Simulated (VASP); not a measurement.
# TmB3Au in VASP: single point with PBE

Aim: the single point of TmB3Au with PBE.

Everything below comes from runs of VASP 6.6.1. Logs are shortened: lines on timing, memory, paths and dates and some standing lists are left out, and cuts for length are marked.

## (1) The cell of the first run

The typed cell holds 10 atoms: a = 5.066 Å, b = 5.067 Å, c = 5.440 Å, α = 90.00°, β = 90.02°, γ = 119.99°.

## (2) Single point, PBE

File INCAR:

```
PREC = Accurate
ENCUT = 500
EDIFF = 1E-6
ISMEAR = 0
SIGMA = 0.2
LREAL = False
LASPH = True
NELM = 200
ALGO = Normal
ISIF = 2
LWAVE = False
LCHARG = True
GGA = PE
LELF = True
LVHAR = True
NBANDS = 40
GGA_COMPAT = False
LMAXMIX = 6
```

File KPOINTS:

```
regular mesh
0
Gamma
  6 6 4
```

File POSCAR:

```
TmB3Au
1.0
    5.0662578143      0.0003491126     -0.0009809457
   -2.5328241859      4.3885394255     -0.0001951934
   -0.0009518576     -0.0007280321      5.4403697511
Tm B Au
2 6 2
Direct
    0.3333427677      0.6667114481      0.7500042075
    0.6666492733      0.3332774996      0.2499934726
    0.2235736588      0.7763591208      0.2499752945
    0.4472395710      0.2236631203      0.7499171155
    0.2236303121      0.4472244995      0.2499439059
    0.7764416288      0.2236551974      0.7500462093
    0.5527671635      0.7763510341      0.2500681390
    0.7763741498      0.5527777202      0.7500387228
   -0.0000209136      0.0000369973      0.0000075622
    0.0000023885     -0.0000566372      0.5000053705
```

Potentials or basis: VASP PAW PBE potentials, release 64 (Tm_3, B, Au), 4f in core.

Launch:

```console
$ cat potpaw_PBE.64/Tm_3/POTCAR potpaw_PBE.64/B/POTCAR potpaw_PBE.64/Au/POTCAR > POTCAR
$ mpirun -np 1 vasp_std > vasp.out
```

OUTCAR:

```text
PREC = Accurate
   ENCUT = 500
   EDIFF = 1E-6
   ISMEAR = 0
   LREAL = False
   LASPH = True
   NELM = 200
   ISIF = 2
   GGA = PE

 ion  position               nearest neighbor table
   1  0.333  0.667  0.750-   8 2.58   8 2.58   4 2.58   6 2.58   4 2.58   6 2.58   7 2.89   3 2.89
                             3 2.89   5 2.89   7 2.89   5 2.89  10 3.23   9 3.23   9 3.23  10 3.23
   2  0.667  0.333  0.250-   5 2.58   5 2.58   7 2.58   7 2.58   3 2.58   3 2.58   6 2.89   4 2.89
                             4 2.89   6 2.89   8 2.89   8 2.89   9 3.23   9 3.23  10 3.23  10 3.23
   3  0.224  0.776  0.250-   7 1.67   5 1.67   9 2.39  10 2.39   2 2.58   2 2.58   1 2.89   1 2.89

   4  0.447  0.224  0.750-   6 1.67   8 1.67  10 2.39   9 2.39   1 2.58   1 2.58   2 2.89   2 2.89

   5  0.224  0.447  0.250-   3 1.67   7 1.67   9 2.39  10 2.39   2 2.58   2 2.58   1 2.89   1 2.89

   6  0.776  0.224  0.750-   8 1.67   4 1.67   9 2.39  10 2.39   1 2.58   1 2.58   2 2.89   2 2.89

   7  0.553  0.776  0.250-   3 1.67   5 1.67  10 2.39   9 2.39   2 2.58   2 2.58   1 2.89   1 2.89

   8  0.776  0.553  0.750-   6 1.67   4 1.67   9 2.39  10 2.39   1 2.58   1 2.58   2 2.89   2 2.89

   9  1.000  0.000  0.000-   6 2.39   5 2.39   3 2.39   8 2.39   7 2.39   4 2.39  10 2.72  10 2.72
                             1 3.23   2 3.23   2 3.23   1 3.23   1 3.23   2 3.23
  10  0.000  1.000  0.500-   4 2.39   7 2.39   3 2.39   6 2.39   8 2.39   5 2.39   9 2.72   9 2.72
                             1 3.23   2 3.23   2 3.23   1 3.23   2 3.23   1 3.23

  LATTYP: Found a triclinic cell.
 ALAT       =     5.0662579213
 B/A-ratio  =     1.7320660371
 C/A-ratio  =     1.4678584054
 COS(alpha) =     0.0000123501
 COS(beta)  =     0.3409836249
 COS(gamma) =     0.8659485844

  Lattice vectors:

 A1 = (   5.0662578143,   0.0003491126,  -0.0009809457)
 A2 = (   7.5990820002,  -4.3881903129,  -0.0007857523)
 A3 = (   2.5343854860,   4.3896165702,  -5.4415458902)

Analysis of symmetry for initial positions (statically):
=====================================================================
 Subroutine PRICEL returns:
 Original cell was already a primitive cell.

 Routine SETGRP: Setting up the symmetry group for a
 triclinic supercell.

 Subroutine GETGRP returns: Found  1 space group operations
 (whereof  1 operations were pure point group operations)
 out of a pool of  2 trial point group operations.

The static configuration has the point symmetry C_1 .

Analysis of symmetry for dynamics (positions and initial velocities):
=====================================================================
 Subroutine PRICEL returns:
 Original cell was already a primitive cell.

 Routine SETGRP: Setting up the symmetry group for a
 triclinic supercell.

 Subroutine GETGRP returns: Found  1 space group operations
 (whereof  1 operations were pure point group operations)
 out of a pool of  2 trial point group operations.

The dynamic configuration has the point symmetry C_1 .

 Subroutine INISYM returns: Found  1 space group operations
 (whereof  1 operations are pure point group operations),
 and found     1 'primitive' translations

----------------------------------------------------------------------------------------

                                     Primitive cell

  volume of cell :     120.9631

  direct lattice vectors                    reciprocal lattice vectors
     5.066257814  0.000349113 -0.000980946     0.197376509  0.113914894  0.000049778
    -2.532824186  4.388539426 -0.000195193    -0.000015696  0.227857188  0.000030489
    -0.000951858 -0.000728032  5.440369751     0.000035588  0.000028715  0.183811046

  length of vectors
     5.066257921  5.066998785  5.440369883     0.227890526  0.227857190  0.183811052

  position of ions in fractional coordinates (direct lattice)
     0.333342768  0.666711448  0.750004207
     0.666649273  0.333277500  0.249993473
     0.223573659  0.776359121  0.249975294
     0.447239571  0.223663120  0.749917115
     0.223630312  0.447224500  0.249943906
     0.776441629  0.223655197  0.750046209
[... 40 lines left out ...]
|                                                                             |
|           W    W    AA    RRRRR   N    N  II  N    N   GGGG   !!!           |
|           W    W   A  A   R    R  NN   N  II  NN   N  G    G  !!!           |
|           W    W  A    A  R    R  N N  N  II  N N  N  G       !!!           |
|           W WW W  AAAAAA  RRRRR   N  N N  II  N  N N  G  GGG   !            |
|           WW  WW  A    A  R   R   N   NN  II  N   NN  G    G                |
|           W    W  A    A  R    R  N    N  II  N    N   GGGG   !!!           |
|                                                                             |
|     Your reciprocal lattice and k-lattice belong to different lattice       |
|     classes:                                                                |
|                                                                             |
|        The reciprocal lattice is triclinic,                                 |
|        whereas your k-lattice is base-centered monoclinic.                  |
|                                                                             |
|     Results are often still useful ...                                      |
|                                                                             |
 -----------------------------------------------------------------------------

 Subroutine IBZKPT returns following result:
 ===========================================

 Found     76 irreducible k-points:

 Following reciprocal coordinates:
            Coordinates               Weight
  0.000000  0.000000  0.000000      1.000000
  0.166667  0.000000  0.000000      2.000000
  0.333333 -0.000000 -0.000000      2.000000
  0.500000  0.000000 -0.000000      1.000000
  0.000000  0.166667  0.000000      2.000000
  0.166667  0.166667  0.000000      2.000000
[... 16 lines left out ...]
  0.333333  0.000000  0.250000      2.000000
  0.500000  0.000000  0.250000      2.000000
 [... further k-points ...]
   k-points           NKPTS =     76   k-points in BZ     NKDIM =     76   number of bands    NBANDS=     40
   number of dos      NEDOS =    301   number of ions     NIONS =     10
   total plane-waves  NPLWV =  64000
   dimension x,y,z NGX =    40 NGY =   40 NGZ =   40
   dimension x,y,z NGXF=    80 NGYF=   80 NGZF=   80
   ions per type =               2   6   2
   NGX,Y,Z   is equivalent  to a cutoff of  13.13, 13.12, 12.22 a.u.
   NGXF,Y,Z  is equivalent  to a cutoff of  26.25, 26.25, 24.45 a.u.
 SYSTEM =  unknown system
   PREC   = accura    normal or accurate (medium, high low for compatibility)
   ISTART =      0    job   : 0-new  1-cont  2-samecut
   ICHARG =      2    charge: 1-file 2-atom 10-const
   ISPIN  =      1    spin polarized calculation?
   LNONCOLLINEAR =      F non collinear calculations
   LSORBIT =      F    spin-orbit coupling
   LASPH  =      T    aspherical Exc in radial PAW
   ENCUT  =  500.0 eV  36.75 Ry    6.06 a.u.   9.24  9.24  9.92*2*pi/ulx,y,z
   NELM   =    200;   NELMIN=  2; NELMDL= -5     # of ELM steps
   EDIFF  = 0.1E-05   stopping-criterion for ELM
   LREAL  =      F    real-space projection
[... 7 lines left out ...]
   TEBEG  =    0.0;   TEEND  =   0.0 temperature during run
   PSTRESS=    0.0 pullay stress
   NELECT =      58.0000    total number of electrons
   NUPDOWN=      -1.0000    fix difference up-down
   EMIN   =  10.00;   EMAX   =-10.00  energy-range for DOS
   EFERMI =   0.00;   METHOD = LEGACY
   ISMEAR =     0;   SIGMA  =   0.20  broadening in eV -4-tet -1-fermi 0-gaus
   EFERMI_NEDOS =   21; number of points for ismear=-14 and -15
   IALGO  =     38    algorithm
   IMIX   =      4    mixing-type and parameters
     AMIX     =   0.40;   BMIX     =  1.00
     AMIX_MAG =   1.60;   BMIX_MAG =  1.00
  volume/ion in A,a.u.               =      12.10        81.63
  Fermi-wavevector in a.u.,A,eV,Ry     =   1.281346  2.421393 22.338702  1.641848
  Thomas-Fermi vector in A             =   2.413721
   LORBIT       =      0    0 simple, 1 ext, 2 COOP (PROOUT), +10 PAW based schemes
   GGA     = PE    functional components
   LHFCALC =     F    Hartree Fock is set to
   AEXX    =    0.0000 exact exchange contribution
   IVDW    =     0    specifies the selected vdW correction
   LEPSILON=     F    determine dielectric tensor
   LRPA    =     F    only Hartree local field effects (RPA)
 non-spin polarized calculation
 Gauss-broadening in eV      SIGMA  =   0.20
  energy-cutoff  :      500.00
  volume of cell :      120.96
 maximum number of plane-waves:      3092
 NGX is ok and might be reduce to    40
   NGX = 19   NGY = 19   NGZ = 19

 number of electron      58.0000004 magnetization

 Free energy of the ion-electron system (eV)
  ---------------------------------------------------
  ext. energy  EPLUGINS =         0.00000000
  ---------------------------------------------------
  free energy    TOTEN  =       -57.87627689 eV

  energy without entropy =      -57.81439371  energy(sigma->0) =      -57.84533530

 E-fermi :   6.5180     XC(G=0): -11.9136

 val. band max:        6.4825994188   @ k =   0.3333   0.1667   0.2500
 cond. band min:       6.5508564352   @ k =   0.1667   0.1667   0.5000
 fundamental gap:      0.0682570164
 Fermi energy:         6.5179510319

 k-point     1 :       0.0000    0.0000    0.0000
  band No.  band energies     occupation
      1     -18.0766      2.00000
      2     -17.9784      2.00000
      3     -17.9784      2.00000
      4     -17.9484      2.00000
      5     -17.9101      2.00000
      6     -17.9101      2.00000
[... 1021 lines left out ...]
     39      12.1892      0.00000
     40      12.1936      0.00000

 [... further k-points ...]
[... 5 lines left out ...]
  --------------------------------------------------------------------------------------
  -------------------------------------------------------------------------------------
  Total        0.5404232      0.4875580     -0.1056777     -0.0136959      0.0133734      0.0166712
  in kB        7.1579993      6.4577896     -1.3997190     -0.1814046      0.1771331      0.2208129
  external PRESSURE =       4.0720233 kB  Pullay stress =       0.0000000 kB

 VOLUME and BASIS-vectors are now :
 -----------------------------------------------------------------------------
  energy-cutoff  :      500.00
  volume of cell :      120.96
      direct lattice vectors                 reciprocal lattice vectors
     5.066257814  0.000349113 -0.000980946     0.197376509  0.113914894  0.000049778
    -2.532824186  4.388539426 -0.000195193    -0.000015696  0.227857188  0.000030489
    -0.000951858 -0.000728032  5.440369751     0.000035588  0.000028715  0.183811046

 POSITION                                       TOTAL-FORCE (eV/Angst)
 -----------------------------------------------------------------------------------
     -0.00058      2.92546      4.07984        -0.000035      0.000776     -0.000200
      2.53305      1.46265      1.35934         0.000318      0.000342      0.000251
     -0.83394      3.40698      1.35959        -0.016865      0.009871      0.000273
      1.69862      0.98116      4.07934        -0.016423     -0.010447      0.000521
     -0.00001      1.96256      1.35948        -0.000455     -0.018467      0.000279
      3.36646      0.98124      4.07972         0.015972     -0.011279     -0.000385
      0.83386      3.40706      1.35977         0.016849      0.009189     -0.000151
      2.53251      2.42561      4.07962         0.000127      0.018950     -0.000237
      5.06606      0.00051     -0.00094         0.000930     -0.000303     -0.000381
     -2.53314      4.38793      2.72002        -0.000419      0.001368      0.000032
 -----------------------------------------------------------------------------------
    total drift:                               -0.000001      0.000001     -0.000002

  FREE ENERGIE OF THE ION-ELECTRON SYSTEM (eV)
  ---------------------------------------------------
  free  energy   TOTEN  =       -57.8762768870 eV

  energy  without entropy=      -57.8143937114  energy(sigma->0) =      -57.84533530
```

Run time: 3.9 min. Hardware: 1 thread of Intel Xeon 6975P-C (Granite Rapids), shared host; peak memory 0.45 GiB.

What came out:

```
Free energy            : -57.8763 eV
Pressure               : 0.4 GPa
Largest force          : 0.020 eV/Å
Band gap on the k mesh : zero (bands 29 and 30 overlap by 2.28 eV)
```

Forces in eV/Å, atoms in the order of the input:
```
Tm   0.000  0.001  0.000
Tm   0.000  0.000  0.000
B   -0.017  0.010  0.000
B   -0.016 -0.010  0.001
B    0.000 -0.018  0.000
B    0.016 -0.011  0.000
B    0.017  0.009  0.000
B    0.000  0.019  0.000
Au   0.001  0.000  0.000
Au   0.000  0.001  0.000
```

Caveat: spin-orbit coupling is left out, which moves the levels of the heavy elements; the 4f electrons are frozen in the core, so they carry no moment and show no levels.

The gap in the log of VASP goes by the Fermi energy; the results here count the filled bands.